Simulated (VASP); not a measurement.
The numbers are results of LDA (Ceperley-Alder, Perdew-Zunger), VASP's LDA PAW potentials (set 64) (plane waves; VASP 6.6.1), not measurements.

VASP input:

File POSCAR:
```
Tl
1
    1.5220957237    -2.6363480745     0.0000000000
    1.5220957237     2.6363480745    -0.0000000000
    0.0000000000    -0.0000000000     5.0267931697
Tl
2
Direct
  0.3333330000   0.6666670000   0.2500000000
  0.6666670000   0.3333330000   0.7500000000
```

INCAR:
```
ALGO=Normal
EDIFF=1E-6
EDIFFG=-0.02
ENCUT=500
IBRION=2
ISIF=3
ISMEAR=1
LASPH=T
LCHARG=F
LMAXMIX=4
LREAL=F
LWAVE=F
NELM=100
NSW=40
PREC=Accurate
PSTRESS=450
SIGMA=0.1
SYSTEM=Tl
```

### KPOINTS
```
Regular mesh
0
G
  14 14 7
0 0 0
```

POTCAR, in this order: Tl_d (LDA.64 set). Program: vasp_std.

Energy and stress use the plane-wave basis of the starting cell. Unless said otherwise, spin-orbit coupling is left out, though it shifts the bands of the heavy elements here.

**Question.** Estimate the energy per atom (σ→0), volume per atom, band gap (on the k-mesh).

**Answer.** 
```yaml
energy per atom (σ→0): -2.126 eV/atom
band gap (on the k-mesh): none (metal, semimetal or under 0.01 eV)
volume_per_atom: 18.78 Å³/atom
```

File OSZICAR:
```
...
DAV:   6    -0.424464791063E+01    0.70993E-07   -0.41156E-07  1684   0.570E-03
  21 F= 0.62979968E+01 E0= 0.62980817E+01  d E =-.737588E-03
       N       E                     dE             d eps       ncg     rms          rms(c)
DAV:   1    -0.425316477037E+01   -0.85168E-02   -0.32256E-03  3326   0.603E-01    0.710E-02
DAV:   2    -0.425300897339E+01    0.15580E-03   -0.30809E-04  3347   0.184E-01    0.319E-02
DAV:   3    -0.425298611707E+01    0.22856E-04   -0.76850E-05  3382   0.948E-02    0.228E-02
DAV:   4    -0.425298570774E+01    0.40933E-06   -0.71335E-06  3542   0.192E-02
  22 F= 0.62979747E+01 E0= 0.62980527E+01  d E =-.759649E-03
```

The compound is Tl in the hcp structure. This run relaxes it under an external pressure of 45 GPa. Symmetry was kept, so distortions that lower it aren't found.
